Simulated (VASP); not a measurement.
OSZICAR of a VASP run for the elastic constants of Al (fcc), by small strains and displacements:

### OSZICAR
```
...
       N       E                     dE             d eps       ncg     rms          rms(c)
DAV:   1    -0.373701380545E+01    0.11522E-02   -0.26182E-02  2870   0.933E-01    0.939E-02
DAV:   2    -0.373696630908E+01    0.47496E-04   -0.13562E-04  2875   0.959E-02    0.397E-02
DAV:   3    -0.373692909146E+01    0.37218E-04   -0.15908E-05  3075   0.266E-02    0.107E-02
DAV:   4    -0.373692712252E+01    0.19689E-05   -0.87375E-07  3065   0.619E-03    0.650E-03
DAV:   5    -0.373692701493E+01    0.10759E-06   -0.10017E-08  1805   0.101E-03    0.109E-04
DAV:   6    -0.373692701645E+01   -0.15163E-08   -0.80526E-10  1450   0.274E-04
   2 F= -.37369270E+01 E0= -.37368449E+01  d E =-.246367E-03
       N       E                     dE             d eps       ncg     rms          rms(c)
DAV:   1    -0.373717893054E+01   -0.25192E-03   -0.74382E-02  2920   0.171E+00    0.190E-01
DAV:   2    -0.373701617093E+01    0.16276E-03   -0.44479E-04  2815   0.174E-01    0.780E-02
DAV:   3    -0.373689306581E+01    0.12311E-03   -0.52112E-05  3120   0.494E-02    0.220E-02
DAV:   4    -0.373688752582E+01    0.55400E-05   -0.36722E-06  3040   0.128E-02    0.131E-02
DAV:   5    -0.373688764724E+01   -0.12142E-06   -0.37315E-08  2335   0.202E-03    0.875E-05
DAV:   6    -0.373688764880E+01   -0.15504E-08   -0.17436E-09  1575   0.355E-04
   3 F= -.37368876E+01 E0= -.37370448E+01  d E =0.471589E-03
       N       E                     dE             d eps       ncg     rms          rms(c)
DAV:   1    -0.373731626930E+01   -0.42862E-03   -0.72213E-02  2890   0.154E+00    0.177E-01
DAV:   2    -0.373710926217E+01    0.20701E-03   -0.40348E-04  2810   0.163E-01    0.690E-02
DAV:   3    -0.373694621870E+01    0.16304E-03   -0.46314E-05  3025   0.444E-02    0.203E-02
DAV:   4    -0.373692840159E+01    0.17817E-04   -0.38185E-06  3020   0.123E-02    0.127E-02
DAV:   5    -0.373692706922E+01    0.13324E-05   -0.39844E-08  2275   0.209E-03    0.154E-04
DAV:   6    -0.373692705077E+01    0.18456E-07   -0.21694E-09  1470   0.403E-04
   4 F= -.37369271E+01 E0= -.37368449E+01  d E =-.246367E-03
       N       E                     dE             d eps       ncg     rms          rms(c)
DAV:   1    -0.373718169450E+01   -0.25463E-03   -0.70630E-02  3020   0.168E+00    0.188E-01
DAV:   2    -0.373701643636E+01    0.16526E-03   -0.41381E-04  2795   0.169E-01    0.782E-02
DAV:   3    -0.373689263941E+01    0.12380E-03   -0.53402E-05  3120   0.499E-02    0.217E-02
DAV:   4    -0.373688752650E+01    0.51129E-05   -0.34248E-06  3060   0.123E-02    0.132E-02
DAV:   5    -0.373688764918E+01   -0.12268E-06   -0.34879E-08  2285   0.194E-03    0.158E-04
DAV:   6    -0.373688764960E+01   -0.41310E-09   -0.16720E-09  1550   0.353E-04
   5 F= -.37368876E+01 E0= -.37370448E+01  d E =0.471589E-03
       N       E                     dE             d eps       ncg     rms          rms(c)
DAV:   1    -0.373727793114E+01   -0.39028E-03   -0.65729E-02  3020   0.155E+00    0.177E-01
DAV:   2    -0.373708466521E+01    0.19327E-03   -0.39513E-04  2825   0.163E-01    0.691E-02
DAV:   3    -0.373693940839E+01    0.14526E-03   -0.46697E-05  3135   0.444E-02    0.202E-02
DAV:   4    -0.373692754698E+01    0.11861E-04   -0.36916E-06  3060   0.121E-02    0.127E-02
DAV:   5    -0.373692703319E+01    0.51380E-06   -0.39347E-08  2345   0.203E-03    0.875E-05
DAV:   6    -0.373692702808E+01    0.51007E-08   -0.17238E-09  1545   0.355E-04
   6 F= -.37369270E+01 E0= -.37368449E+01  d E =-.246366E-03
       N       E                     dE             d eps       ncg     rms          rms(c)
DAV:   1    -0.373718131316E+01   -0.25428E-03   -0.84864E-02  2955   0.167E+00    0.192E-01
DAV:   2    -0.373701661001E+01    0.16470E-03   -0.41476E-04  2780   0.174E-01    0.778E-02
DAV:   3    -0.373689370074E+01    0.12291E-03   -0.51260E-05  3090   0.488E-02    0.224E-02
DAV:   4    -0.373688751611E+01    0.61846E-05   -0.39870E-06  3040   0.132E-02    0.131E-02
DAV:   5    -0.373688764924E+01   -0.13312E-06   -0.39374E-08  2205   0.209E-03    0.954E-05
DAV:   6    -0.373688765032E+01   -0.10846E-08   -0.21427E-09  1530   0.408E-04
   7 F= -.37368877E+01 E0= -.37370448E+01  d E =0.471588E-03
       N       E                     dE             d eps       ncg     rms          rms(c)
DAV:   1    -0.373842964296E+01   -0.15420E-02   -0.47012E-02  9350   0.126E+00    0.122E-01
DAV:   2    -0.373825030174E+01    0.17934E-03   -0.34734E-04  8850   0.157E-01    0.595E-02
DAV:   3    -0.373813899312E+01    0.11131E-03   -0.14957E-04  9420   0.626E-02    0.116E-02
DAV:   4    -0.373813841273E+01    0.58039E-06   -0.32137E-06  9185   0.154E-02    0.706E-03
DAV:   5    -0.373813810378E+01    0.30895E-06   -0.13212E-07  8195   0.249E-03    0.307E-04
DAV:   6    -0.373813810824E+01   -0.44588E-08   -0.21551E-09  4735   0.438E-04
   8 F= -.37381381E+01 E0= -.37380729E+01  d E =-.195493E-03
       N       E                     dE             d eps       ncg     rms          rms(c)
DAV:   1    -0.373900710555E+01   -0.86900E-03   -0.47261E-02 10030   0.102E+00    0.157E-01
DAV:   2    -0.373843147236E+01    0.57563E-03   -0.50222E-04  8395   0.168E-01    0.908E-02
DAV:   3    -0.373813667138E+01    0.29480E-03   -0.54610E-04  9330   0.113E-01    0.347E-03
DAV:   4    -0.373813791884E+01   -0.12475E-05   -0.12084E-05  8505   0.304E-02    0.293E-03
DAV:   5    -0.373813805677E+01   -0.13793E-06   -0.23137E-07  9935   0.477E-03    0.151E-03
DAV:   6    -0.373813810142E+01   -0.44656E-07   -0.25441E-08  4720   0.151E-03
   9 F= -.37381381E+01 E0= -.37380729E+01  d E =-.195498E-03
       N       E                     dE             d eps       ncg     rms          rms(c)
DAV:   1    -0.373825228424E+01   -0.11423E-03   -0.46692E-02 10060   0.103E+00    0.102E-01
DAV:   2    -0.373810512494E+01    0.14716E-03   -0.33812E-04  8545   0.151E-01    0.623E-02
DAV:   3    -0.373811626955E+01   -0.11145E-04   -0.29298E-04  9195   0.825E-02    0.606E-03
DAV:   4    -0.373812742217E+01   -0.11153E-04   -0.76559E-06  8775   0.233E-02    0.272E-03
DAV:   5    -0.373813809417E+01   -0.10672E-04   -0.59705E-07  9870   0.409E-03    0.444E-04
DAV:   6    -0.373813807333E+01    0.20838E-07   -0.13198E-08  4425   0.104E-03
  10 F= -.37381381E+01 E0= -.37380729E+01  d E =-.195492E-03
       N       E                     dE             d eps       ncg     rms          rms(c)
DAV:   1    -0.373900466084E+01   -0.86657E-03   -0.48016E-02  9670   0.108E+00    0.157E-01
DAV:   2    -0.373843207086E+01    0.57259E-03   -0.51437E-04  8815   0.170E-01    0.909E-02
DAV:   3    -0.373813664671E+01    0.29542E-03   -0.54992E-04  9240   0.114E-01    0.348E-03
DAV:   4    -0.373813792847E+01   -0.12818E-05   -0.12786E-05  8425   0.311E-02    0.291E-03
DAV:   5    -0.373813806467E+01   -0.13620E-06   -0.23033E-07  9820   0.474E-03    0.136E-03
DAV:   6    -0.373813810730E+01   -0.42633E-07   -0.20023E-08  4840   0.136E-03
  11 F= -.37381381E+01 E0= -.37380729E+01  d E =-.195498E-03
       N       E                     dE             d eps       ncg     rms          rms(c)
DAV:   1    -0.373857931977E+01   -0.44126E-03   -0.38881E-02  9695   0.977E-01    0.104E-01
DAV:   2    -0.373830976109E+01    0.26956E-03   -0.33863E-04  8705   0.142E-01    0.626E-02
DAV:   3    -0.373813972825E+01    0.17003E-03   -0.31785E-04  9165   0.810E-02    0.672E-03
DAV:   4    -0.373813860995E+01    0.11183E-05   -0.64290E-06  8505   0.217E-02    0.334E-03
DAV:   5    -0.373813807817E+01    0.53178E-06   -0.85555E-07  9635   0.501E-03    0.130E-04
DAV:   6    -0.373813809171E+01   -0.13543E-07   -0.23255E-08  4535   0.137E-03
  12 F= -.37381381E+01 E0= -.37380729E+01  d E =-.195496E-03
       N       E                     dE             d eps       ncg     rms          rms(c)
DAV:   1    -0.373900665453E+01   -0.86858E-03   -0.43790E-02  9640   0.107E+00    0.157E-01
DAV:   2    -0.373843206765E+01    0.57459E-03   -0.49500E-04  9010   0.164E-01    0.909E-02
DAV:   3    -0.373813665063E+01    0.29542E-03   -0.54883E-04  9175   0.114E-01    0.352E-03
DAV:   4    -0.373813791901E+01   -0.12684E-05   -0.12619E-05  8375   0.308E-02    0.301E-03
DAV:   5    -0.373813806226E+01   -0.14325E-06   -0.23921E-07  9805   0.482E-03    0.149E-03
DAV:   6    -0.373813810634E+01   -0.44075E-07   -0.21556E-08  4810   0.141E-03
  13 F= -.37381381E+01 E0= -.37380729E+01  d E =-.195498E-03
       N       E                     dE             d eps       ncg     rms          rms(c)
DAV:   1    -0.373764235609E+01    0.49571E-03   -0.31998E-02  1245   0.133E+00    0.710E-02
DAV:   2    -0.373779661193E+01   -0.15426E-03   -0.31838E-04  1410   0.167E-01    0.455E-02
DAV:   3    -0.373815365416E+01   -0.35704E-03   -0.15112E-04  1345   0.643E-02    0.160E-03
DAV:   4    -0.373816412381E+01   -0.10470E-04   -0.30497E-06  1315   0.150E-02    0.120E-03
DAV:   5    -0.373816601756E+01   -0.18938E-05   -0.24717E-08  1090   0.158E-03    0.103E-04
DAV:   6    -0.373816599104E+01    0.26526E-07   -0.10868E-09   695   0.273E-04
  14 F= -.37381660E+01 E0= -.37382898E+01  d E =0.371559E-03
       N       E                     dE             d eps       ncg     rms          rms(c)
DAV:   1    -0.373813085119E+01    0.35166E-04   -0.57383E-02  1075   0.212E+00    0.493E-02
DAV:   2    -0.373817009909E+01   -0.39248E-04   -0.42554E-04  1470   0.217E-01    0.311E-02
DAV:   3    -0.373816595830E+01    0.41408E-05   -0.19743E-05  1260   0.355E-02    0.118E-03
DAV:   4    -0.373816596892E+01   -0.10620E-07   -0.22459E-07  1490   0.446E-03
  15 F= -.37381660E+01 E0= -.37382898E+01  d E =0.371558E-03
```

### Question
Which electronic solver shows in the log?

### Answer
It is blocked Davidson (ALGO = Normal, or the opening steps of other solvers). The INCAR had ALGO = Normal.

### Question
Can the final energy be trusted as converged?

### Answer
Only as far as self-consistency goes: the electronic loops met their threshold. That doesn't show convergence with the k-mesh (14 × 14 × 14 here). The same run gives C44 = -9 GPa, which is wrong for fcc Al, a stable metal, so its response to shear can't be trusted. It stopped with EDIFF = 1E-7, NELM = 100 (PBE GGA, plane waves, VASP's PBE PAW potentials (set 64)).

The compound is Al in the fcc structure. It was relaxed first.
